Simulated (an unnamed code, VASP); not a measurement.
**HfGe in two plane-wave programs**

One calculation is typed for both programs; each brings its own data sets. How far apart do they land? The cell is generated by rule, not measured, and may not be a known phase. The cell is taken from a series of runs on this material, whose earlier steps may have relaxed, scaled, displaced or heated it; both programs get it as it stands.

Method: plane waves, with VASP 6.6.1 beside it; PBEsol, in the unnamed code.

The structure was built from a prototype and need not be the compound's stable phase.

**1. Set-up**

It takes space group P6_3/mmc (No. 194, hexagonal). Conventional cell: a = 3.761 Å, b = 3.761 Å, c = 6.609 Å, α = 90.00°, β = 90.00°, γ = 120.00°. Hf has 6 Ge at 2.73 Å nearest. Nearest to Ge lie 6 Hf at 2.73 Å. Farther neighbours are not listed.

**2. The unnamed code: zone-centre phonons, PBEsol**

The unnamed code runs on its default PAW (the set named soft_2) files.

Second derivatives magnify differences that forces hide, and they need a tight electronic threshold.

The input, input.yaml:

```yaml
crystal:
  lattice:
    - [3.7613655329, 0.0, 0.0]
    - [-1.8806827664, 3.2574381044, 0.0]
    - [0.0, 0.0, 6.6094271858]
  atoms:
    - { symbol: Hf, position: [0.0, 0.0, 0.0] }
    - { symbol: Hf, position: [0.0, 0.0, 0.5] }
    - { symbol: Ge, position: [0.3333333333, 0.6666666667, 0.25] }
    - { symbol: Ge, position: [0.6666666667, 0.3333333333, 0.75] }
kpoints:
  mp_grid: { grid: [12, 12, 6] }
hamiltonian:
  xc: pbesol
scf:
  occupations: { method: methfessel_paxton, width: 0.15 }
output:
  eigenvalues: true
phonons:
  method: dfpt
  qmesh: [2, 2, 1]
  temperatures: { t_max: 1000, t_step: 50 }
  qpath:
    path:
      - [[0.0, 0.0, 0.0], [0.5, 0.0, 0.0], [0.33333333, 0.33333333, 0.0], [0.0, 0.0, 0.0], [0.0, 0.0, 0.5], [0.5, 0.0, 0.5], [0.33333333, 0.33333333, 0.5], [0.0, 0.0, 0.5]]
      - [[0.5, 0.0, 0.5], [0.5, 0.0, 0.0]]
      - [[0.33333333, 0.33333333, 0.5], [0.33333333, 0.33333333, 0.0]]
    npoints: 10
```

Launch:

```
> dft run input.yaml --threads 4 --pin off --max-ram 7168MiB --backend cpu --events-out ev --progress --plain --runs-dir out
```

Numbers of over 12 decimals in the logs are rounded to 6 here.

Log:

```text
Engine: dft, aarch64-unknown-linux-gnu
Pseudopotentials: kind: paw
Pseudopotential: Hf, paw, valence charge 26, recommended cutoff 420 eV (normal), Hf.paw
Pseudopotential: Ge, paw, valence charge 14, recommended cutoff 420 eV (normal), Ge.paw
Functional definition: PBEsol
  exchange = pbesol_x
  correlation = pbesol_c
Crystal: 4 atoms, lattice volume = 80.981 Å³
Basis set: ecut = 420 eV, 1583 PW (Γ), exchange–correlation on 54×54×96 points (8 copies of the dense FFT grid, shifted against one another)
Bands: 48, of which v1, the nominal top of the filled ones, is band 40 counted from 1 (39 counted from 0)
Symmetry: 24 space group operations
k-points: 76 of 864
Non-local potential: Hf, projectors of the file, l = 0: 3, l = 1: 2, l = 2: 2, l = 3: 3
Non-local potential: Ge, projectors of the file, l = 0: 2, l = 1: 2, l = 2: 3, l = 3: 1
PAW form: soft (Blöchl's): semilocal exchange-correlation on the pseudo side does not see the compensation charge
PAW frozen core: Hf, regenerated for the run's functional, and the local potential with it (the file was generated under x = pbe(κ = 0.804, μ = 0.219515), c = pbe(β = 0.066725))
PAW frozen core: Ge, regenerated for the run's functional, and the local potential with it (the file was generated under x = pbe(κ = 0.804, μ = 0.219515), c = pbe(β = 0.066725))
PAW one-centre angular grid: Hf, 590 points (default); XC on 64 Gauss nodes
PAW one-centre angular grid: Ge, 590 points (default); XC on 64 Gauss nodes
Initial density: superposition of atomic densities (neutral atoms: chi_scale 0, normalization atom), corrected by the library's trained network
Initial wavefunctions: pseudopotential atomic-orbital guess
Functional: x = pbesol(κ = 0.804, μ = 0.123457), c = pbesol(β = 0.046)
SCF iter   1: F=—  HF=-39705.146276 eV  |F-HF|=—  |Δ(HF+E_count)|=         —  Δρ=3.24e-3  dr2=1.05e-2  ethr=1.77e-3  ⟨swp⟩=5.0  Hψ=10947  notcnv=0
preconditioner: auto → Kerker (q_TF=auto, 2.723 Å⁻¹)  [metal: Δε(μ)=0.039 eV  Ē_g=19.222 eV  σ=0.150 eV  W_gap=0.21  n_scr=34 (ndim 8)  ℏωp=36.0 eV  f_vac=0.000  D(μ)=1.02/eV (n_scr^D=2)]
SCF iter   2: F=—  HF=-39705.144083 eV  |F-HF|=—  |Δ(HF+E_count)|=   2.19e-3  S|Δr|=    0.00e0  Δρ=1.90e-3  dr2=4.62e-3  ethr=1.32e-5  ⟨swp⟩=2.0  Hψ=6718  notcnv=0
SCF iter   3: F=—  HF=-39705.142886 eV  |F-HF|=—  |Δ(HF+E_count)|=   1.20e-3  S|Δr|=    0.00e0  Δρ=8.30e-4  dr2=9.70e-4  ethr=5.77e-6  ⟨swp⟩=3.0  Hψ=6121  notcnv=0
SCF iter   4: F=—  HF=-39705.142474 eV  |F-HF|=—  |Δ(HF+E_count)|=   4.12e-4  S|Δr|=    0.00e0  Δρ=2.99e-4  dr2=7.02e-5  ethr=1.21e-6  ⟨swp⟩=2.0  Hψ=6541  notcnv=0
SCF iter   5: F=—  HF=-39705.142462 eV  |F-HF|=—  |Δ(HF+E_count)|=   1.21e-5  S|Δr|=    0.00e0  Δρ=1.24e-4  dr2=1.19e-5  ethr=8.78e-8  ⟨swp⟩=2.0  Hψ=6541  notcnv=0
SCF iter   6: F=—  HF=-39705.142458 eV  |F-HF|=—  |Δ(HF+E_count)|=   4.27e-6  S|Δr|=    0.00e0  Δρ=4.60e-5  dr2=1.92e-6  ethr=1.49e-8  ⟨swp⟩=2.1  Hψ=6152  notcnv=0
SCF iter   7: F=—  HF=-39705.142458 eV  |F-HF|=—  |Δ(HF+E_count)|=   2.54e-7  S|Δr|=    0.00e0  Δρ=1.57e-5  dr2=2.62e-7  ethr=2.40e-9  ⟨swp⟩=2.0  Hψ=6444  notcnv=0
SCF iter   8: F=—  HF=-39705.142458 eV  |F-HF|=—  |Δ(HF+E_count)|=   1.55e-7  S|Δr|=    0.00e0  Δρ=4.70e-6  dr2=2.94e-8  ethr=3.28e-10  ⟨swp⟩=2.0  Hψ=6377  notcnv=0
SCF iter   9: F=—  HF=-39705.142458 eV  |F-HF|=—  |Δ(HF+E_count)|=  8.00e-10  S|Δr|=    0.00e0  Δρ=2.41e-6  dr2=7.54e-9  ethr=3.68e-11  ⟨swp⟩=2.0  Hψ=6524  notcnv=0
SCF iter  10: F=—  HF=-39705.142458 eV  |F-HF|=—  |Δ(HF+E_count)|=   1.60e-9  S|Δr|=    0.00e0  Δρ=5.44e-7  dr2=3.64e-10  ethr=9.43e-12  ⟨swp⟩=2.0  Hψ=4087  notcnv=0
SCF iter  11: F=—  HF=-39705.142458 eV  |F-HF|=—  |Δ(HF+E_count)|=  2.04e-10  S|Δr|=    0.00e0  Δρ=1.29e-7  dr2=1.16e-11  ethr=1.00e-12  ⟨swp⟩=2.1  Hψ=5359  notcnv=0
SCF iter  12: F=-39705.142458 eV  HF=-39705.142458 eV  |F-HF|=0.00e0  |Δ(HF+E_count)|=  1.46e-11  S|Δr|=    0.00e0  Δρ=3.47e-8  dr2=6.55e-13  ethr=1.00e-12  ⟨swp⟩=8.8  Hψ=16971  notcnv=0
SCF 1 converged in 12 iterations: F = -39705.142458 eV  dr2 = 6.55e-13
  greatest PAW one-centre occupation: 0.998 electrons in one spin orbital (limit 2), on the Ge atom at site 3 (counted from 0), in its partial waves of l = 2
phonons: the bands overlap, so this run is a metal and interpolates without the dipole-dipole term. If the crystal is really an insulator or semiconductor, its LO-TO splitting is missing
NSCF: frozen V_eff on 76 k-points
NSCF: frozen V_eff on 242 k-points
DFPT response loops at q = (0, 0, 0) (fractional): preconditioner auto → Kerker (q_TF=auto, 2.723 Å⁻¹) (partly filled bands, converged f_vac=0.000); β = 1.00, the filter's whole step (`scf.mixing.beta` (0.50) is not read by the response loops under this deck's `scf.mixing.preconditioner`; to damp them name `kerker` or `kerker_dos`, under which they read `scf.mixing.beta`, and type it under 1.00, their step now; both keys bind the ground state too); Broyden in place of MSR1
NSCF: frozen V_eff on 484 k-points
DFPT response loops at q = (0, -0.5, 0) (fractional): mixed as the last ones told, above
SCF converged after 12 iterations
Stability not checked: this state was not tested for a lower state beside it, because cold or Methfessel-Paxton smearing, or corrected tetrahedra, fill the levels in a way that the test cannot read (fill_not_monotonic; see scf.lower_state_search)
Free energy (F): -39705.142458 eV
Harris-Foulkes:  -39705.142458 eV  (|F-HF|=0.00e0)
Internal energy: -39705.145147 eV  (E = F + TS)
E sigma→0 (E₀):  -39705.143130 eV
Entropy (-TS):   0.002690 eV (0.672 meV/atom)
Fermi energy:    15.635460 eV
Step filling:    the computed levels leave a gap of 0.0000 eV = 0.0 smearing widths at the electron count; against every level under it full and every level over it empty, smearing changes F+E_penalty+E_count by +0.721 meV and its σ→0 estimate by +0.049 meV
--- Per-component energies (eV) ---
  E_band       = -237.559012
  E_kinetic    = 1071.494869
  E_local      = -15259.166894  (includes V_loc(G=0)·N_el)
  E_nonlocal   = -1637.424047
  E_hartree    = 7016.960174
  E_xc         = -746.515344
  E_vxc        = -663.028419  (∫ρ·V_xc dr)
  E_paw        = -17570.716697  (= ΣΔE_a)
  E_vpaw       = 2216.644356  (= ΣTr[D̂ρ^β])
  E_aug_tail   = 0.000719  (compensation charges beyond the density's cutoff)
  E_ewald      = -12584.115983
  E_core_change = 4.338056  (= ΣΔE_core)
  E_smearing   = 0.002690  (= −TS)
  E_closure    = 0.000000  (closes the sum)
  Σ components = -39705.142458   (vs F -39705.142458, Δ=0.00e0)
--- Band table (eV; the first three rows and the last of 76) ---
  k-point 0: bands = [... 36 lower, 13.9686, 14.4809, 16.4978, 16.4978, 16.5355, 16.5355, 17.5523, 18.4344, ... 4 higher]
  k-point 1: bands = [... 36 lower, 14.0716, 14.3595, 16.1674, 16.1674, 16.5910, 16.5910, 17.3198, 18.2639, ... 4 higher]
  k-point 2: bands = [... 36 lower, 14.3752, 14.3752, 15.4931, 15.4931, 16.8633, 16.8633, 17.2486, 17.8026, ... 4 higher]
  k-point 75: bands = [... 36 lower, 12.6701, 12.6701, 13.7444, 13.7444, 16.5608, 16.5608, 18.0480, 18.0480, ... 4 higher]
--- Phonons (Γ-DFPT): 4 representative perturbations + reference (Σ response iterations 14) ---
  ASR residual: 5.176e-5 → 0.000e0 eV/Å²; symmetrization residual: 3.013e-6 eV/Å²
  ASR residual per site (eV/Å²): 5.18e-5 5.18e-5 4.10e-6 4.10e-6
  Γ frequencies (cm⁻¹): 0.00 0.00 0.00 103.92 103.92 158.05 164.48 164.48 173.50 173.50 220.92 231.27
--- Phonons (arbitrary-q DFPT): 2 irreducible q on the 2×2×1 mesh ---
  q = [0.0000, 0.0000, 0.0000] (star 1, of the zone-centre solve; hermiticity 4.54e-7, symmetrization 1.44e-10): -0.00 -0.00 0.00 103.92 103.92 158.05 164.48 164.48 173.50 173.50 220.92 231.27
  q = [0.0000, -0.5000, 0.0000] (star 3, 6 solved perturbations in 1242 linear systems a pass and spin channel, the states on 242 of 864 k-point pairs; hermiticity 5.46e-7, symmetrization 3.02e-10): 70.32 85.29 89.94 100.36 116.61 140.01 177.42 189.39 196.12 199.64 208.91 234.58
  sum rule: each row above includes the acoustic sum rule's correction from the zone centre's row sums; it moved no ω² by more than (0.28 cm⁻¹)²
  mesh force constants: q→R imaginary residual 1.76e-17; ASR residual 5.176e-5 → 0.000e0 eV/Å²; symmetrization residual 3.553e-15 eV/Å²
  interpolated dispersion: 93 rows × 12 modes
  density of states and harmonic sums: on the 20×20×10 q-mesh, interpolated from the force constants of a 2×2×1 supercell (no non-analytic term)
  largest difference from the sums on the solved wave vectors: F 1.65e-1 eV, S 2.30e-4 and C_V 6.46e-5 eV/K
  zero-point energy: 0.109436 eV/cell   skipped modes (ω ≤ 0): 3   left out of the sums: 6.25e-5 of the cell's modes: C_V's classical limit lies that fraction below 3 k_B per atom; for a crystal, a wire or a layer, F and S can be off by more, and a phonons.interpolated_qmesh denser along its periods is the remedy for the sampling
```

It took 11 min on 4 threads of Arm Neoverse N1, shared host.

In the SCF lines HF is the Harris–Foulkes energy and dr2 the Hartree energy of the density residual, in eV; the loop may stop once dr2 is under the threshold and the program's other checks hold. Hψ counts applications of the Hamiltonian.

(Continued in part 2 of 3.)

[Lines on the potential files, build, host, timing and source positions are cut from VASP's logs without a mark.]

[Logs are printed without paths, hosts, clocks, repeated set-up lines and the standing remarks that a program may print on its own settings, such as how far it seeks lower states.]

[Hosts, paths, dates, database ids (printed as entryN), source tags and the programs' standing remarks are cut or masked in the printed files.]

[VASP runs that did not converge can be left out without a line of their own.]
